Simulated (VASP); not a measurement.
OSZICAR of a VASP run on GaSe (atoms displaced from the space group 194 structure):

File OSZICAR:
```
       N       E                     dE             d eps       ncg     rms          rms(c)
DAV:   1     0.580818046853E+03    0.58082E+03   -0.26210E+04  1215   0.168E+03
DAV:   2     0.569108839367E+02   -0.52391E+03   -0.50980E+03  1310   0.453E+02
DAV:   3    -0.297906875506E+02   -0.86702E+02   -0.84322E+02  1349   0.148E+02
DAV:   4    -0.355957030371E+02   -0.58050E+01   -0.57536E+01  1479   0.408E+01
DAV:   5    -0.357508942065E+02   -0.15519E+00   -0.15491E+00  1447   0.621E+00    0.795E+00
DAV:   6    -0.351518804364E+02    0.59901E+00   -0.87478E-01  1629   0.140E+01    0.479E+00
DAV:   7    -0.350116705403E+02    0.14021E+00   -0.80541E-01  1434   0.491E+00    0.662E-01
DAV:   8    -0.350083437325E+02    0.33268E-02   -0.11861E-01  1320   0.434E+00    0.430E-01
DAV:   9    -0.350087950577E+02   -0.45133E-03   -0.17708E-02  1506   0.111E+00    0.136E-01
DAV:  10    -0.350084951538E+02    0.29990E-03   -0.18383E-03  1640   0.527E-01    0.717E-02
DAV:  11    -0.350085456713E+02   -0.50517E-04   -0.76180E-04  1317   0.187E-01    0.201E-02
DAV:  12    -0.350085444173E+02    0.12540E-05   -0.65813E-05  1515   0.102E-01    0.207E-02
DAV:  13    -0.350085446621E+02   -0.24475E-06   -0.16794E-05  1415   0.435E-02    0.960E-03
DAV:  14    -0.350085451307E+02   -0.46859E-06   -0.36446E-06  1179   0.358E-02
   1 F= -.35008545E+02 E0= -.35008545E+02  d E =-.331853E-45
```

### Question
Which electronic solver shows in the log?

### Answer
It is blocked Davidson (ALGO = Normal, or the opening steps of other solvers). The INCAR had ALGO = Normal.

### Question
Can the final energy be trusted as converged?

### Answer
Self-consistency was reached. It stopped with EDIFF = 1E-6, NELM = 100 (LDA (Ceperley-Alder, Perdew-Zunger), plane waves, VASP's LDA PAW potentials (set 64)).

The structure comes from a computed database's GaSe entry. The cell was not relaxed at this level, atoms are displaced from their ideal sites.
